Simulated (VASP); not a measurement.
**KCF2: single point with PBEsol**

The system is KCF2.

```
K C F
1.0
    -2.88818    2.90543    3.55942
     2.65728   -2.85380    3.32419
     3.04098    3.00660   -3.51643
K C F
2 2 4
Direct
  0.26447 0.27089 0.02044
  0.74723 0.75541 0.00893
  0.47947 0.97651 0.47954
  0.99108 0.48757 0.48165
  0.64522 0.14877 0.79516
  0.15650 0.36670 0.51114
  0.36508 0.85691 0.20459
  0.85450 0.63986 0.48344
```

The cell was built by a generator and needn't be a form met in nature.

```
Program             : VASP 6.6.1
Task                : single point
Functional          : PBEsol
Potentials or basis : VASP PAW PBE potentials, release 64 (K_sv, C, F)
Cutoff              : 520 eV
k mesh              : 4 × 4 × 4
Occupations         : gaussian, width 0.0934 eV
Spin                : no spin polarisation
```

The pressure is 34.5 GPa and the largest force is 17.179 eV/Å. The band gap on the k mesh is none (metal or under the smearing width).

Forces in eV/Å, atoms in the order of the input:
```
K    -0.114  -0.060  -0.164
K    -0.082   0.022   0.310
C     5.655   5.454  -7.286
C    -5.477  -3.587  -6.110
F     5.355   5.232   2.508
F    -7.725  14.222   3.445
F   -11.027 -10.902   4.579
F    13.415 -10.380   2.719
```

Stress tensor (GPa, compression positive):
```
45.92 -6.63 -1.71
-6.63 52.46 -0.76
-1.71 -0.76  4.99
```

Levels at points of the mesh, in eV from the Fermi level:
```
           k point  band 25  band 26  band 27  band 28  band 29  band 30
(0.00, 0.00, 0.00)    -2.77    -0.62     0.06     0.10     1.08     2.09
(0.50, 0.00, 0.00)    -1.21    -0.96     0.02     0.11     0.67     0.86
(0.00, 0.50, 0.00)    -1.05    -0.92    -0.02     0.16     0.67     0.87
(0.50, 0.50, 0.00)    -1.19    -0.32    -0.28     0.16     0.53     0.82
(0.00, 0.00, 0.50)    -1.11    -0.41    -0.27     0.11     0.48     0.95
(0.50, 0.00, 0.50)    -1.32    -0.84     0.00     0.09     0.54     1.02
(0.00, 0.50, 0.50)    -1.32    -0.81    -0.02     0.10     0.66     0.90
(0.50, 0.50, 0.50)    -0.78    -0.38    -0.08    -0.05     0.20     0.47
```

Wall time 3.4 min on 1 thread of Intel(R) Xeon(R) Platinum 8488C (Sapphire Rapids) (shared host), peak memory 0.31 GiB.

Caveat: the k mesh is coarse (spacing up to 0.37 Å⁻¹), so the values aren't converged; the pressure on the cell as given is tens of GPa; the standard files for N, O and F lose accuracy on very short bonds; the PAW data sets were made with another functional, which shifts forces and pressure a little.
